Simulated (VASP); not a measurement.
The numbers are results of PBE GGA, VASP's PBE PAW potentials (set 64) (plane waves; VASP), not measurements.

A VASP calculation is set up with these files.

### KPOINTS
```
K-points
0
gamma
  11 11 11
0 0 0
```

### INCAR
```
# general
SYSTEM   =  HgS
PREC     =  Accurate
ENCUT    =  520   # plane-wave cut-off (eV)
LREAL    =  .False.   # projection in real space or not
LASPH    =  .True.

# electronic loop
EDIFF    =  1E-7   # SCF stop (eV)
NELM     =  100   # most electronic steps
ALGO     =  Normal
LMAXMIX  =  6   # l cut-off of mixed one-centre charges

# smearing
ISMEAR   =  1
SIGMA    =  0.1

# functional
GGA      =  PE   # PBE

# ions
ISIF     =  2   # forces and stress, cell fixed

# output
LWAVE    =  .False.
LCHARG   =  .False.
```

**POSCAR**
```
HgS
1
    0.0000000000     2.9699644265     2.9699644265
    2.9699644265     0.0000000000     2.9699644265
    2.9699644265     2.9699644265     0.0000000000
Hg S
1 1
Direct
  0.0000000000   0.0000000000   0.0000000000
  0.2500000000   0.2500000000   0.2500000000
```

POTCAR, in this order: Hg S (PBE.64 set). Program: vasp_std.

What VASP printed:

File OUTCAR:
```
 ion  position               nearest neighbor table
   1  0.000  0.000  0.000-   2 2.57   2 2.57   2 2.57   2 2.57
   2  0.250  0.250  0.250-   1 2.57   1 2.57   1 2.57   1 2.57
  LATTYP: Found a face centered cubic cell.
 ALAT       =     5.9399288530
 Subroutine PRICEL returns:
 Original cell was already a primitive cell.
 Subroutine GETGRP returns: Found 24 space group operations
The static configuration has the point symmetry T_d .
The dynamic configuration has the point symmetry T_d .
 Subroutine INISYM returns: Found 24 space group operations
 Subroutine IBZKPT returns following result:
 Found     56 irreducible k-points:

 Following reciprocal coordinates:
            Coordinates               Weight
  0.000000  0.000000  0.000000      1.000000
  0.090909  0.000000  0.000000      8.000000
  0.181818  0.000000  0.000000      8.000000
  0.272727  0.000000  0.000000      8.000000
  0.363636  0.000000  0.000000      8.000000
  0.454545  0.000000  0.000000      8.000000
  0.090909  0.090909  0.000000      6.000000
  0.181818  0.090909  0.000000     24.000000
  0.272727  0.090909  0.000000     24.000000
...
```

### OSZICAR
```
       N       E                     dE             d eps       ncg     rms          rms(c)
DAV:   1     0.117090365639E+03    0.11709E+03   -0.88650E+03  1464   0.125E+03
DAV:   2     0.214716034349E+00   -0.11688E+03   -0.10999E+03  1616   0.287E+02
DAV:   3    -0.495427804369E+01   -0.51690E+01   -0.51347E+01  1736   0.617E+01
DAV:   4    -0.499558486691E+01   -0.41307E-01   -0.41295E-01  1646   0.582E+00
DAV:   5    -0.499619845261E+01   -0.61359E-03   -0.61358E-03  1771   0.705E-01    0.994E+00
DAV:   6    -0.455512589027E+01    0.44107E+00   -0.93595E-01  2169   0.150E+01    0.761E+00
DAV:   7    -0.454910239509E+01    0.60235E-02   -0.18233E-01  1506   0.352E+00    0.355E+00
DAV:   8    -0.454726473263E+01    0.18377E-02   -0.20684E-02  1626   0.213E+00    0.290E-01
DAV:   9    -0.454687302228E+01    0.39171E-03   -0.33419E-03  1681   0.984E-01    0.100E-01
DAV:  10    -0.454689072872E+01   -0.17706E-04   -0.29487E-04  1581   0.229E-01    0.714E-02
DAV:  11    -0.454689478426E+01   -0.40555E-05   -0.24731E-05  1656   0.412E-02    0.774E-02
DAV:  12    -0.454689729405E+01   -0.25098E-05   -0.15981E-06  1691   0.896E-03    0.869E-02
DAV:  13    -0.454694972707E+01   -0.52433E-04   -0.13794E-04  1466   0.732E-02    0.207E-01
DAV:  14    -0.454692968435E+01    0.20043E-04   -0.12489E-05  1611   0.354E-02    0.132E-01
DAV:  15    -0.454691773813E+01    0.11946E-04   -0.19637E-05  1466   0.272E-02    0.375E-02
DAV:  16    -0.454691623359E+01    0.15045E-05   -0.32939E-06  1671   0.120E-02    0.279E-03
DAV:  17    -0.454691615250E+01    0.81093E-07   -0.37289E-07  1496   0.461E-03
   1 F= -.45469162E+01 E0= -.45469615E+01  d E =0.136187E-03
```

OUTCAR:
```
------------------------ aborting loop because EDIFF is reached ----------------------------------------
  FORCE on cell =-STRESS in cart. coord.  units (eV):
  Direction    XX          YY          ZZ          XY          YZ          ZX
  --------------------------------------------------------------------------------------
  Total        0.5414925      0.5414925      0.5414925      0.0000000      0.0000000      0.0000000
  in kB       16.5584342     16.5584342     16.5584342      0.0000000      0.0000000      0.0000000
  external PRESSURE =      16.5584342 kB  Pullay stress =       0.0000000 kB
  volume of cell :       52.39
      direct lattice vectors                 reciprocal lattice vectors
     0.000000000  2.969964426  2.969964426    -0.168352185  0.168352185  0.168352185
     2.969964426  0.000000000  2.969964426     0.168352185 -0.168352185  0.168352185
     2.969964426  2.969964426  0.000000000     0.168352185  0.168352185 -0.168352185
  FREE ENERGIE OF THE ION-ELECTRON SYSTEM (eV)
  ---------------------------------------------------
  free  energy   TOTEN  =        -4.5469161525 eV

  energy  without entropy=       -4.5470523392  energy(sigma->0) =       -4.54696155
```
(Selected blocks of OUTCAR.)

The compound is HgS in the zinc blende structure, metacinnabar; cinnabar is the stable form. This cell is one point of a volume scan, at 0.97 of the reference volume.
